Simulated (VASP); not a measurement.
## AgPt6: single point with PBE

AgPt6, a slab with vacuum:

```
CELL_PARAMETERS angstrom
2.77469 0.00000 0.00000
1.38734 2.40295 0.00000
0.00000 0.00000 30.59313
ATOMIC_POSITIONS crystal
Pt 0.00000 0.00000 0.26981
Pt 0.33333 0.33333 0.34654
Pt 0.66667 0.66667 0.42231
Pt 0.00000 0.00000 0.49838
Pt 0.33333 0.33333 0.57537
Pt 0.00000 0.00000 0.73294
Ag 0.66667 0.66667 0.65464
```

The cell was built by a generator and needn't be a form met in nature.

```yaml
Program: VASP 6.6.1
Task: single point
Functional: PBE
Potentials_or_basis: VASP PAW PBE potentials, release 64 (Pt, Ag)
Cutoff: 520 eV
k_mesh: 18 × 18 × 1
Occupations: gaussian, width 0.1 eV
Spin: no spin polarisation
```

| Item | Value |
| --- | --- |
| Largest force | 0.021 eV/Å |
| Band gap on the k mesh | none (metal or under the smearing width) |
| Work function of the upper face | 5.89 eV |
| Work function of the lower face | 5.73 eV |

Forces on the atoms (eV/Å):
```
Pt   0.000  0.000  0.021
Pt   0.000  0.000 -0.001
Pt   0.000  0.000 -0.003
Pt   0.000  0.000  0.000
Pt   0.000  0.000 -0.008
Pt   0.000  0.000 -0.014
Ag   0.000  0.000  0.004
```

Levels at points of the mesh, in eV from the Fermi level:
| k point | band 32 | band 33 | band 34 | band 35 | band 36 | band 37 | band 38 | band 39 |
| --- | --- | --- | --- | --- | --- | --- | --- | --- |
| (0.00, 0.00, 0.00) | -1.32 | -1.32 | -0.89 | -0.89 | -0.38 | -0.38 | -0.06 | -0.06 |
| (0.50, 0.00, 0.00) | 0.37 | 0.49 | 0.58 | 0.65 | 0.99 | 1.75 | 2.17 | 2.35 |

Wall time 12 min on 1 thread of Intel(R) Xeon(R) 6975P-C (Granite Rapids), on a shared host, peak memory 0.55 GiB.

Spin-orbit coupling is left out, which matters for the levels of Pt.
